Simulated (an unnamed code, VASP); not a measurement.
# Ca2C (antifluorite type (invented)): VASP beside the unnamed code

Aim: how closely do two programs agree when they are given the same cell, functional and k mesh? The cell is generated by rule, not measured, and may not be a known phase. The cell is taken from a series of runs on this material, whose earlier steps may have relaxed, scaled, displaced or heated it; both programs get it as it stands.

Program: the unnamed code. Level of theory: plane waves, with VASP 6.6.1 beside it; LDA. Results are calculated unless marked as measured.

## (1) Starting point

The structure is cubic, space group Fm-3m (No. 225). Conventional cell: a = 6.116 Å, b = 6.116 Å, c = 6.116 Å, α = 90.00°, β = 90.00°, γ = 90.00°. Nearest to C lie 8 Ca at 2.65 Å. Nearest to Ca lie 4 C at 2.65 Å. Farther neighbours are not listed.

## (2) the unnamed code: relaxation of cell and atoms, LDA

The unnamed code runs on its default PAW (the set named soft_2) files.

The relaxed volume is the usual yardstick between codes: in a stiff, nearly cubic crystal its relative difference is about their pressure difference at one cell divided by the bulk modulus.

The input, input.yaml:

```yaml
crystal:
  lattice:
    - [0.0, 3.0581211948, 3.0581211948]
    - [3.0581211948, 0.0, 3.0581211948]
    - [3.0581211948, 3.0581211948, 0.0]
  atoms:
    - { symbol: C, position: [0.0, 0.0, 0.0] }
    - { symbol: Ca, position: [0.25, 0.25, 0.25] }
    - { symbol: Ca, position: [0.75, 0.75, 0.75] }
kpoints:
  mp_grid: { grid: [10, 10, 10] }
hamiltonian:
  xc: lda
scf:
  occupations: { method: gaussian, width: 0.01 }
output:
  forces: true
  stress: true
  eigenvalues: true
relax:
  adjacent_minimum: "off"
  f_tol: 0.005
  max_steps: 80
  cell: { stress_tol: 0.05 }
```

Launch:

```bash
$ dft run input.yaml --threads 2 --pin off --max-ram 5120MiB --backend cpu --events-out ev --progress --plain --runs-dir out
```

Numbers of over 12 decimals in the logs are rounded to 6 here.

Output:

```text
Engine: dft, aarch64-unknown-linux-gnu
Pseudopotentials: kind: paw
Pseudopotential: C, paw, valence charge 4, recommended cutoff 420 eV (normal), C.paw
Pseudopotential: Ca, paw, valence charge 10, recommended cutoff 420 eV (normal), Ca.paw
Functional definition: SPW92
  exchange = slater_x
  correlation = pw_c
Crystal: 3 atoms, lattice volume = 57.200 Å³
Basis set: ecut = 420 eV, 1139 PW (Γ)
Bands: 16, of which v1, the nominal top of the filled ones, is band 12 counted from 1 (11 counted from 0)
Symmetry: 48 space group operations
Space group: Fm-3m (ITA 225), of the structure as read, at distance tolerance 3.9e-5 Å
k-points: 47 of 1000
Non-local potential: C, projectors of the file, l = 0: 2, l = 1: 2, l = 2: 1
Non-local potential: Ca, projectors of the file, l = 0: 3, l = 1: 2, l = 2: 2
PAW form: soft (Blöchl's): semilocal exchange-correlation on the pseudo side does not see the compensation charge
PAW frozen core: C, regenerated for the run's functional, and the local potential with it (the file was generated under x = pbe(κ = 0.804, μ = 0.219515), c = pbe(β = 0.066725))
PAW frozen core: Ca, regenerated for the run's functional, and the local potential with it (the file was generated under x = pbe(κ = 0.804, μ = 0.219515), c = pbe(β = 0.066725))
PAW one-centre angular grid: C, 110 points (default); XC on 64 Gauss nodes
PAW one-centre angular grid: Ca, 110 points (default); XC on 64 Gauss nodes
Initial density: superposition of atomic densities (neutral atoms: chi_scale 0, normalization atom), corrected by the library's trained network
Initial wavefunctions: pseudopotential atomic-orbital guess
Functional: x = slater, c = lda
SCF iter   1: F=—  HF=-3787.490217 eV  |F-HF|=—  |Δ(HF+E_count)|=         —  Δρ=5.64e-3  dr2=1.27e-2  ethr=1.77e-3  ⟨swp⟩=6.8  Hψ=4512  notcnv=0
preconditioner: auto → none  [insulator: Δε(μ)=0.094 eV  Ē_g=16.459 eV  σ=0.010 eV  W_gap=1.00  n_scr=14 (ndim 8)  ℏωp=22.0 eV  f_vac=0.000  D(μ)=0.00/eV (n_scr^D=0)  ε∞_Penn≈2.8]
SCF iter   2: F=—  HF=-3787.488702 eV  |F-HF|=—  |Δ(HF+E_count)|=   1.51e-3  Δρ=2.63e-3  dr2=2.40e-3  ethr=5.27e-5  ⟨swp⟩=2.9  Hψ=1699  notcnv=0
SCF iter   3: F=—  HF=-3787.488576 eV  |F-HF|=—  |Δ(HF+E_count)|=   1.26e-4  Δρ=3.27e-4  dr2=6.31e-5  ethr=1.00e-5  ⟨swp⟩=2.0  Hψ=934  notcnv=0
SCF iter   4: F=—  HF=-3787.488588 eV  |F-HF|=—  |Δ(HF+E_count)|=   1.21e-5  Δρ=3.13e-4  dr2=1.08e-4  ethr=2.63e-7  ⟨swp⟩=2.0  Hψ=940  notcnv=0
SCF iter   5: F=—  HF=-3787.488568 eV  |F-HF|=—  |Δ(HF+E_count)|=   2.00e-5  Δρ=2.23e-5  dr2=4.03e-7  ethr=2.63e-7  ⟨swp⟩=2.0  Hψ=929  notcnv=0
SCF iter   6: F=-3787.488568 eV  HF=-3787.488568 eV  |F-HF|=4.86e-8  |Δ(HF+E_count)|=   6.00e-8  Δρ=6.96e-6  dr2=6.16e-8  ethr=4.17e-10  ⟨swp⟩=4.8  Hψ=2748  notcnv=0
SCF 1 converged in 6 iterations: F = -3787.488568 eV  dr2 = 6.16e-8
  greatest PAW one-centre occupation: 0.996 electrons in one spin orbital (limit 2), on the Ca atom at site 2 (counted from 0), in its partial waves of l = 0
relax step   1: F+E_penalty+E_count = -3787.48856833 eV  Δ(F+E_penalty+E_count) = +0.000e0 eV  max|allowed force component| = 2.776e-17 eV/Å  Δτ_max = 0.0000 Å  P = +0.011 GPa  Ω = 57.200 Å³  (6 SCF iters, dr2 threshold 1.00e-7 eV, accepted)
Initial density: handed on by an earlier stage of this run
Initial wavefunctions: pseudopotential atomic-orbital guess (no wavefunctions were taken with the density)
iter 1 solved again at ethr=1.67e-6 eV; its pass at ethr=3.10e-3 eV (dr2=4.00e-4 eV) is discarded
SCF iter   1: F=—  HF=-3787.488569 eV  |F-HF|=—  |Δ(HF+E_count)|=         —  Δρ=6.90e-6  dr2=6.00e-8  ethr=1.67e-6  ⟨swp⟩=2.3  Hψ=6282  notcnv=0
eigensolver tolerance schedule: the retry pair's looser diagonalisation over-reported the residual by 6668.80 of it (diagonalisation noise at an unbounded share of the residual, at the tolerance the schedule requests for it); recorded, not acted on — ethr = c·dr2/N_el stays at c = 1.0e-1
preconditioner: auto → none  [insulator: Δε(μ)=0.117 eV  Ē_g=16.476 eV  σ=0.010 eV  W_gap=1.00  n_scr=14 (ndim 8)  ℏωp=22.0 eV  f_vac=0.000  D(μ)=0.00/eV (n_scr^D=0)  ε∞_Penn≈2.8]
SCF iter   2: F=—  HF=-3787.488568 eV  |F-HF|=—  |Δ(HF+E_count)|=   7.85e-7  Δρ=8.97e-6  dr2=8.03e-8  ethr=2.50e-10  ⟨swp⟩=2.9  Hψ=1410  notcnv=0
SCF iter   3: F=—  HF=-3787.488568 eV  |F-HF|=—  |Δ(HF+E_count)|=   1.48e-8  Δρ=7.56e-7  dr2=7.28e-10  ethr=2.50e-10  ⟨swp⟩=2.0  Hψ=929  notcnv=0
SCF iter   4: F=-3787.488568 eV  HF=-3787.488568 eV  |F-HF|=1.82e-12  |Δ(HF+E_count)|=  1.11e-10  Δρ=1.85e-7  dr2=1.55e-11  ethr=1.00e-12  ⟨swp⟩=4.0  Hψ=3354  notcnv=0
SCF 2 converged in 4 iterations: F = -3787.488568 eV  dr2 = 1.55e-11
relax step   2: F+E_penalty+E_count = -3787.48856837 eV  Δ(F+E_penalty+E_count) = -3.701e-8 eV  max|allowed force component| = 3.469e-17 eV/Å  Δτ_max = 0.0000 Å  P = +0.011 GPa  Ω = 57.200 Å³  stress off target by 1.05e-2 GPa  SCF on the basis re-selected at this cell (its energy is not comparable with the rows above)  (4 SCF iters)
basis re-selected at this cell: Δ(F+E_penalty+E_count) = -3.701e-8 eV, ΔP = -0.001 GPa vs the last step (what re-selecting the basis moved, of the pressure what is left beyond the Pulay correction that the steps carried, after the strain that the cell walked since its last selection, with what the two solves' SCF thresholds leave and, on support functions, any second-order correction that the steps lacked; it is no m [...]
SCF converged after 4 iterations
Free energy (F): -3787.488568 eV
Harris-Foulkes:  -3787.488568 eV  (|F-HF|=1.82e-12)
Internal energy: -3787.488568 eV  (E = F + TS)
E sigma→0 (E₀):  -3787.488568 eV
Fermi energy:    8.196750 eV
--- Per-component energies (eV) ---
  E_band       = -236.834174
  E_kinetic    = 644.068808
  E_local      = -1452.761099  (includes V_loc(G=0)·N_el)
  E_nonlocal   = 162.223046
  E_hartree    = 474.351047
  E_xc         = -319.068543
  E_vxc        = -400.559621  (∫ρ·V_xc dr)
  E_paw        = -1723.548910  (= ΣΔE_a)
  E_vpaw       = -138.507419  (= ΣTr[D̂ρ^β])
  E_aug_tail   = -0.000002  (compensation charges beyond the density's cutoff)
  E_ewald      = -1573.382079
  E_core_change = 0.629164  (= ΣΔE_core)
  E_smearing   = -0.000000  (= −TS)
  E_closure    = 0.000000  (closes the sum)
  Σ components = -3787.488568   (vs F -3787.488568, Δ=0.00e0)
--- Forces (eV/Å), atoms counted from 1 ---
  atom   1  C     -0.00000000     0.00000000     0.00000000
  atom   2  Ca    -0.00000000     0.00000000     0.00000000
  atom   3  Ca    -0.00000000    -0.00000000    -0.00000000
  max |Σ_I F_I| component: 4.63e-17 eV/Å
--- Stress (GPa, compression-positive) ---
        0.010525      -0.000000       0.000000
        0.000000       0.010525      -0.000000
       -0.000000      -0.000000       0.010525
  P = ⅓ Tr σ = 0.0105 GPa (0.105 kbar)
--- Band table (eV; the first three rows and the last of 47) ---
  k-point 0: bands = [... 8 lower, -0.2519, 6.8539, 6.8539, 6.8539, 9.1746, 9.7910, 9.7910, 14.1398]
  k-point 1: bands = [... 8 lower, -0.1825, 6.6420, 6.9175, 6.9175, 9.6175, 9.8609, 9.8609, 13.5520]
  k-point 2: bands = [... 8 lower, -0.0008, 6.3185, 7.0917, 7.0917, 10.0702, 10.0702, 10.5428, 12.7756]
  k-point 46: bands = [... 8 lower, 0.6268, 6.6297, 7.2652, 7.9984, 8.5004, 11.0135, 11.0575, 12.4703]
--- Relaxed structure (1 steps of the walk, 1 accepted, 1 SCFs on fresh bases) ---
  F+E_penalty+E_count = -3787.48856837 eV   max|allowed force component| = 3.469e-17 eV/Å   (the final SCF, on the basis selected at the relaxed cell)
  cell:  # Å, volume = 57.1997 Å³
    - [0.0, 3.0581211948, 3.0581211948]
    - [3.0581211948, 0.0, 3.0581211948]
    - [3.0581211948, 3.0581211948, 0.0]
  atoms:
    - { symbol: C, position: [0.0, 0.0, 0.0] }
    - { symbol: Ca, position: [0.25, 0.25, 0.25] }
    - { symbol: Ca, position: [0.75, 0.75, 0.75] }
```

Elapsed: 3.8 s, on 2 threads of Arm Neoverse N1, shared host.

## (3) VASP: relaxation of cell and atoms, LDA

The same cell, functional (in two slightly different forms), mesh and smearing now go to VASP, with its own data sets.

Lines of VASP's logs that name or quote its potential files are left out.

The input, INCAR:

```
SYSTEM = Ca2C
PREC     = Accurate       ! precision mode
ENCUT    = 600            ! plane-wave cutoff, eV
EDIFF    = 1E-6           ! SCF threshold, eV
ISMEAR   = 0              ! smearing method
SIGMA    = 0.01           ! smearing width, eV
LREAL    = .FALSE.        ! projectors in reciprocal space
LASPH    = .TRUE.         ! aspherical terms in the spheres
NELM     = 60             ! most SCF steps
ALGO     = Normal         ! electronic algorithm
ISIF     = 3              ! what is computed and relaxed
LWAVE    = .FALSE.        ! write WAVECAR
LCHARG   = .FALSE.        ! write CHGCAR
GGA      = CA             ! functional
IBRION   = 2              ! ionic algorithm
NSW      = 100            ! ionic steps
EDIFFG   = -0.005         ! ionic threshold
```

The input, POSCAR:

```
Ca2C
1.0
    0.0000000000      3.0581211948      3.0581211948
    3.0581211948      0.0000000000      3.0581211948
    3.0581211948      3.0581211948      0.0000000000
C Ca
1 2
Direct
    0.0000000000      0.0000000000      0.0000000000
    0.2500000000      0.2500000000      0.2500000000
    0.7500000000      0.7500000000      0.7500000000
```

The input, KPOINTS:

```
regular mesh
0
G
  10 10 10
  0 0 0
```

The projector-augmented-wave data sets are C and Ca_sv (LDA family, release 64).

Launch:

```bash
$ mpirun -np 1 vasp_std > vasp.out
```

Output:

```text
[banner, memory and clock lines left out]
POSCAR found type information on POSCAR C Ca
 POSCAR found :  2 types and       3 ions
 LDA part: xc-table for (Slater(with rela. corr.)+CA(PZ))
 , standard interpolation
 POSCAR, INCAR and KPOINTS ok, starting setup
 FFT: planning ... GRIDC
 FFT: planning ... GRID_SOFT
 FFT: planning ... GRID
 WAVECAR not read
 entering main loop
N       E                     dE             d eps       ncg     rms          rms(c)
DAV:   1     0.215078733341E+03    0.21508E+03   -0.13631E+04  1504   0.164E+03
DAV:   2     0.585541457427E+00   -0.21449E+03   -0.21301E+03  1504   0.412E+02
DAV:   3    -0.162386603848E+02   -0.16824E+02   -0.16658E+02  2928   0.883E+01
DAV:   4    -0.167101667005E+02   -0.47151E+00   -0.47146E+00  2016   0.157E+01
DAV:   5    -0.167270154449E+02   -0.16849E-01   -0.16849E-01  2600   0.201E+00    0.920E+00
DAV:   6    -0.141567168581E+02    0.25703E+01   -0.30294E+01  1688   0.162E+01    0.425E+00
DAV:   7    -0.138886763605E+02    0.26804E+00   -0.27242E+00  1736   0.720E+00    0.181E+00
DAV:   8    -0.138149663430E+02    0.73710E-01   -0.22822E-01  2056   0.318E+00    0.278E-01
DAV:   9    -0.138150014462E+02   -0.35103E-04   -0.55701E-03  2376   0.531E-01    0.173E-01
DAV:  10    -0.138149877195E+02    0.13727E-04   -0.11038E-03  2200   0.283E-01    0.377E-02
DAV:  11    -0.138149622436E+02    0.25476E-04   -0.25668E-04  2384   0.929E-02    0.184E-02
DAV:  12    -0.138149574733E+02    0.47703E-05   -0.46494E-05  2176   0.381E-02    0.288E-03
DAV:  13    -0.138149573054E+02    0.16790E-06   -0.24934E-06  1664   0.101E-02
   1 F= -.13814957E+02 E0= -.13814957E+02  d E =-.138150E+02
       N       E                     dE             d eps       ncg     rms          rms(c)
DAV:   1    -0.138197545749E+02   -0.47971E-02   -0.14492E-01  1776   0.429E+00    0.386E-01
DAV:   2    -0.138164516920E+02    0.33029E-02   -0.14060E-02  2096   0.114E+00    0.240E-01
DAV:   3    -0.138152055388E+02    0.12462E-02   -0.89205E-03  2600   0.847E-01    0.873E-02
DAV:   4    -0.138151847892E+02    0.20750E-04   -0.99969E-04  2200   0.295E-01    0.338E-02
DAV:   5    -0.138152404047E+02   -0.55616E-04   -0.40317E-05  2400   0.405E-02    0.192E-02
DAV:   6    -0.138152563086E+02   -0.15904E-04   -0.12695E-05  2264   0.240E-02    0.964E-03
DAV:   7    -0.138152619091E+02   -0.56005E-05   -0.16500E-05  2416   0.205E-02    0.148E-03
DAV:   8    -0.138152618699E+02    0.39196E-07   -0.89052E-07  1192   0.640E-03
   2 F= -.13815262E+02 E0= -.13815262E+02  d E =-.304565E-03
[... lines that VASP prints between these steps are left out, but for these:]
 reached required accuracy - stopping structural energy minimisation
```

From OUTCAR (step 3):

```text
 ion  position               nearest neighbor table
   1  0.000  0.000  0.000-
   2  0.250  0.250  0.250-   3 3.06   3 3.06   3 3.06   3 3.06   3 3.06   3 3.06
   3  0.750  0.750  0.750-   2 3.06   2 3.06   2 3.06   2 3.06   2 3.06   2 3.06

----------------------------------------------------------------------------------------

  volume of cell :      57.1997

  direct lattice vectors                    reciprocal lattice vectors
     0.000000000  3.058121195  3.058121195    -0.163499079  0.163499079  0.163499079
     3.058121195  0.000000000  3.058121195     0.163499079 -0.163499079  0.163499079
     3.058121195  3.058121195  0.000000000     0.163499079  0.163499079 -0.163499079

 Following reciprocal coordinates:
            Coordinates               Weight
  0.000000  0.000000  0.000000      1.000000
  0.100000  0.000000  0.000000      8.000000
  0.200000  0.000000  0.000000      8.000000
  0.300000  0.000000  0.000000      8.000000
  0.400000  0.000000  0.000000      8.000000
  0.500000  0.000000  0.000000      4.000000
  0.100000  0.100000  0.000000      6.000000
  0.200000  0.100000  0.000000     24.000000
  0.300000  0.100000  0.000000     24.000000
  0.400000  0.100000  0.000000     24.000000
  0.500000  0.100000  0.000000     24.000000
 -0.400000  0.100000  0.000000     24.000000
 -0.300000  0.100000  0.000000     24.000000
 -0.200000  0.100000  0.000000     24.000000
 -0.100000  0.100000  0.000000     12.000000
  0.200000  0.200000  0.000000      6.000000
  0.300000  0.200000  0.000000     24.000000
  0.400000  0.200000  0.000000     24.000000
  0.500000  0.200000  0.000000     24.000000
 -0.400000  0.200000  0.000000     24.000000
 -0.300000  0.200000  0.000000     24.000000
 -0.200000  0.200000  0.000000     12.000000
  0.300000  0.300000  0.000000      6.000000
  0.400000  0.300000  0.000000     24.000000
 [... further k-points ...]
[...]
13       5.4653      0.00000
     14       6.3283      0.00000
     15       6.6946      0.00000
     16       7.7108      0.00000

 k-point    13 :      -0.3000    0.1000    0.0000
  band No.  band energies     occupation
      1     -36.2118      2.00000
      2     -36.0754      2.00000
      3     -17.8101      2.00000
      4     -17.6166      2.00000
      5     -17.5868      2.00000
      6     -17.5155      2.00000
      7     -17.4719      2.00000
      8     -17.2667      2.00000
      9      -4.3776      2.00000
     10       1.4456      2.00000
     11       2.6973      2.00000
     12       2.7245      2.00000
     13       5.4995      0.00000
     14       5.9246      0.00000
     15       6.5395      0.00000
     16       8.0620      0.00000

 k-point    14 :      -0.2000    0.1000    0.0000
  band No.  band energies     occupation
      1     -36.2462      2.00000
      2     -36.0429      2.00000
      3     -17.8207      2.00000
      4     -17.6841      2.00000
      5     -17.6631      2.00000
      6     -17.4165      2.00000
      7     -17.3838      2.00000
      8     -17.2312      2.00000
      9      -4.5823      2.00000
     10       1.4948      2.00000
     11       2.4663      2.00000
     12       2.5544      2.00000
     13       5.3600      0.00000
     14       5.5433      0.00000
     15       6.3114      0.00000
     16       7.8111      0.00000

 k-point    15 :      -0.1000    0.1000    0.0000
  band No.  band energies     occupation
      1     -36.2705      2.00000
      2     -36.0202      2.00000
      3     -17.8074      2.00000
      4     -17.7371      2.00000
      5     -17.7261      2.00000
      6     -17.3270      2.00000
      7     -17.3094      2.00000
      8     -17.2278      2.00000
      9      -4.7753      2.00000
     10       1.7052      2.00000
     11       2.2874      2.00000
     12       2.3612      2.00000
     13       5.2015      0.00000
     14       5.2778      0.00000
     15       5.4937      0.00000
     16       8.3503      0.00000

 [... further k-points ...]

------------------------ aborting loop because EDIFF is reached ----------------------------------------

  FORCE on cell =-STRESS in cart. coord.  units (eV):
  Direction    XX          YY          ZZ          XY          YZ          ZX
  --------------------------------------------------------------------------------------
  augment    47.78804    47.78804    47.78804     0.00000     0.00000     0.00000
  -------------------------------------------------------------------------------------
  Total       -0.0118551     -0.0118551     -0.0118551      0.0000000     -0.0000000      0.0000000
  in kB       -0.3301465     -0.3301465     -0.3301465      0.0000000     -0.0000000      0.0000000
  external PRESSURE =      -0.3301465 kB  Pullay stress =       0.0000000 kB

 VOLUME and BASIS-vectors are now :
 -----------------------------------------------------------------------------
  energy-cutoff  :      600.00
  volume of cell :       57.53
      direct lattice vectors                 reciprocal lattice vectors
     0.000000000  3.064027206  3.064027206    -0.163183930  0.163183930  0.163183930
     3.064027206 -0.000000000  3.064027206     0.163183930 -0.163183930  0.163183930
     3.064027206  3.064027206 -0.000000000     0.163183930  0.163183930 -0.163183930

 POSITION                                       TOTAL-FORCE (eV/Angst)
 -----------------------------------------------------------------------------------
      6.12805      3.06403      3.06403         0.000000      0.000000     -0.000000
      1.53201      1.53201      1.53201        -0.000000     -0.000000     -0.000000
      4.59604      4.59604      4.59604         0.000000      0.000000      0.000000
 -----------------------------------------------------------------------------------
    total drift:                                0.000000      0.000000      0.000000

  FREE ENERGIE OF THE ION-ELECTRON SYSTEM (eV)
  ---------------------------------------------------
  free  energy   TOTEN  =       -13.8152618699 eV

  energy  without entropy=      -13.8152618699  energy(sigma->0) =      -13.81526187

 reached required accuracy - stopping structural energy minimisation

[... 9 further parts left out ...]
```

## (4) Comparison

Known differences besides the potentials themselves: the two LDA forms differ slightly; the cutoff is 420 eV in the unnamed code and 600 eV in VASP; VASP's log shows a relativistic correction to its local exchange, the unnamed code's none; the unnamed code adds a Pulay correction to the stress that steers its cell, VASP none. Total energies have different zeros and are not compared.

The two programs side by side:

| quantity | unnamed code | VASP | difference |
| --- | --- | --- | --- |
| volume (Å³) | 57.20 | 57.53 | -0.58 % |
| edge a after relaxation, in the typed setting (Å) | 4.325 | 4.333 | -0.19 % |

## (5) Results

```json
{"difference in volume (relaxation of cell and atoms, LDA)": "-0.58 %"}
```

In words: The difference in volume is -0.58 % (relaxation of cell and atoms, LDA), within the 1.2 % picked in this series as the mark of a large difference, as far as the stopping tolerances let one tell. Such differences can come from data sets, numerical settings and the points named under the comparisons, not from the functional's error against experiment.

[Lines on the potential files, build, host, timing and source positions are cut from VASP's logs without a mark.]

[Logs are printed without paths, hosts, clocks, repeated set-up lines and the standing remarks that a program may print on its own settings, such as how far it seeks lower states.]

[Hosts, paths, dates, database ids (printed as entryN), source tags and the programs' standing remarks are cut or masked in the printed files.]

[VASP runs that did not converge can be left out without a line of their own.]
